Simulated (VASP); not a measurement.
# Sn3GeTe4 (Cmmm) in VASP: notebook, part 2 of 2

VASP 6.6.1. The steps go on from the part before.

## Step 3: Relaxation of cell and atoms, PBE

This run uses another cell than the first one, of 31.45 Å³/atom, 1.042 times its volume.

The input, INCAR:

```
SYSTEM = Sn3GeTe4
ALGO = Normal
EDIFF = 1E-7
EDIFFG = -0.005
ENCUT = 600
GGA = PE
IBRION = 2
ISIF = 3
ISMEAR = 0
KPAR = 4
LASPH = .True.
LCHARG = .False.
LREAL = .False.
LWAVE = .False.
NELM = 80
NSW = 90
PREC = Accurate
SIGMA = 0.03
```

The input, KPOINTS:

```
k-points
0
Gamma
  6 6 6
  0 0 0
```

The input, POSCAR:

```
Sn3GeTe4                                
1.0
   -6.3122339258      6.3122339258     -0.0000000000
   -6.3133907515     -0.0011568257      6.3127439255
    0.0011568257      6.3133907515      6.3127439255
  Ge              Sn              Te            
     2     6     8
Direct
     0.0000000000000000    0.0000000000000000    0.0000000000000000
     0.5000000000000000    0.0000000000000000    0.0000000000000000
     0.0000000000000000    0.5000000000000000    0.0000000000000000
     0.0000000000000000    0.0000000000000000    0.5000000000000000
     0.5000000000000000    0.5000000000000000    0.0000000000000000
     0.5000000000000000    0.0000000000000000    0.5000000000000000
     0.0000000000000000    0.5000000000000000    0.5000000000000000
     0.5000000000000000    0.5000000000000000    0.5000000000000000
     0.7440114465002159    0.7559885534997841    0.7559885534997841
     0.2440114465002158    0.7559885534997841    0.7559885534997841
     0.7500000000000000    0.2380120676975523    0.7619879323024478
     0.7500000000000000    0.7619879323024478    0.2380120676975523
     0.2500000000000000    0.2380120676975523    0.7619879323024478
     0.2500000000000000    0.7619879323024478    0.2380120676975523
     0.7559885534997841    0.2440114465002158    0.2440114465002158
     0.2559885534997843    0.2440114465002158    0.2440114465002158
```

Potentials or basis: VASP PAW PBE potentials, release 64 (Ge_d, Sn_d, Te).

Launch:

```bash
$ cat potpaw_PBE.64/Ge_d/POTCAR potpaw_PBE.64/Sn_d/POTCAR potpaw_PBE.64/Te/POTCAR > POTCAR
$ mpirun -np 4 vasp_std > vasp.out
```

OUTCAR:

```text
SYSTEM = Sn3GeTe4
   EDIFF = 1E-7
   EDIFFG = -0.005
   ENCUT = 600
   GGA = PE
   IBRION = 2
   ISIF = 3
   ISMEAR = 0
   LASPH = .True.
   LREAL = .False.
   NELM = 80
   NSW = 90
   PREC = Accurate

 ion  position               nearest neighbor table
   1  0.000  0.000  0.000-  10 3.08  15 3.08  14 3.08  11 3.08  12 3.08  13 3.08
   2  0.500  0.000  0.000-   9 3.08  16 3.08  13 3.08  12 3.08  14 3.08  11 3.08
   3  0.000  0.500  0.000-   9 3.16  10 3.16  15 3.16  16 3.16  12 3.16  13 3.16
   4  0.000  0.000  0.500-   9 3.16  10 3.16  15 3.16  16 3.16  11 3.16  14 3.16
[... 2533 lines left out ...]
  Total       -0.0073627     -0.0073627     -0.0207641      0.0645831      0.0000000      0.0000000
  in kB       -0.0234410     -0.0234410     -0.0661073      0.2056157      0.0000000      0.0000000
  external PRESSURE =      -0.0376631 kB  Pullay stress =       0.0000000 kB

 VOLUME and BASIS-vectors are now :
 -----------------------------------------------------------------------------
  energy-cutoff  :      600.00
  volume of cell :      503.24
      direct lattice vectors                 reciprocal lattice vectors
    -6.312233926  6.312233926  0.000000000    -0.079211260  0.079211260 -0.079204860
    -6.313390752 -0.001156826  6.312743926    -0.079182237 -0.079182237  0.079204860
     0.001156826  6.313390752  6.312743926     0.079182237  0.079182237  0.079204860

 POSITION                                       TOTAL-FORCE (eV/Angst)
 -----------------------------------------------------------------------------------
      0.00000      0.00000      0.00000        -0.000000     -0.000000      0.000000
     -3.15612      3.15612      0.00000        -0.000000     -0.000000      0.000000
     -3.15670     -0.00058      3.15637        -0.000000     -0.000000      0.000000
      0.00058      3.15670      3.15637        -0.000000      0.000000      0.000000
     -6.31281      3.15554      3.15637        -0.000000      0.000000      0.000000
     -3.15554      6.31281      3.15637        -0.000000     -0.000000      0.000000
[... 8 lines left out ...]
     -6.31223      6.31223      3.08076        -0.000000      0.000000     -0.001795
     -3.15612      3.15612      3.08076        -0.000000      0.000000     -0.001795
 -----------------------------------------------------------------------------------
    total drift:                               -0.000000      0.000000      0.000000

  FREE ENERGIE OF THE ION-ELECTRON SYSTEM (eV)
  ---------------------------------------------------
  free  energy   TOTEN  =       -60.8308647064 eV

  energy  without entropy=      -60.8306184832  energy(sigma->0) =      -60.83074159

 reached required accuracy - stopping structural energy minimisation
```

Run time: 14 min. Hardware: 4 MPI ranks of Intel Xeon 6975P-C (Granite Rapids), shared host; peak memory 2.2 GiB.

Results:

```
Free energy             : -60.8309 eV
Pressure after relaxing : 0.0 GPa
Band gap on the k mesh  : 0.01 eV
```

Final structure:
```xyz
16
Lattice="-6.3122 6.3122 0.0000 -6.3134 -0.0012 6.3127 0.0012 6.3134 6.3127" Properties=species:S:1:pos:R:3 pbc="T T T"
Ge    0.0000    0.0000    0.0000
Ge   -3.1561    3.1561    0.0000
Sn   -3.1567   -0.0006    3.1564
Sn    0.0006    3.1567    3.1564
Sn   -6.3128    3.1555    3.1564
Sn   -3.1555    6.3128    3.1564
Sn   -3.1561    3.1561    6.3127
Sn   -6.3122    6.3122    6.3127
Te   -9.4684    9.4684    9.5447
Te   -6.3122    6.3122    9.5447
Te   -6.2360    9.5446    6.3127
Te   -9.5446    6.2360    6.3127
Te   -3.0798    6.3885    6.3127
Te   -6.3885    3.0798    6.3127
Te   -6.3122    6.3122    3.0808
Te   -3.1561    3.1561    3.0808
```

Caveat: the relaxation stopped at its first step, so nothing moved; spin-orbit coupling is left out, which moves the levels of the heavy elements. A k mesh can miss the band edges.
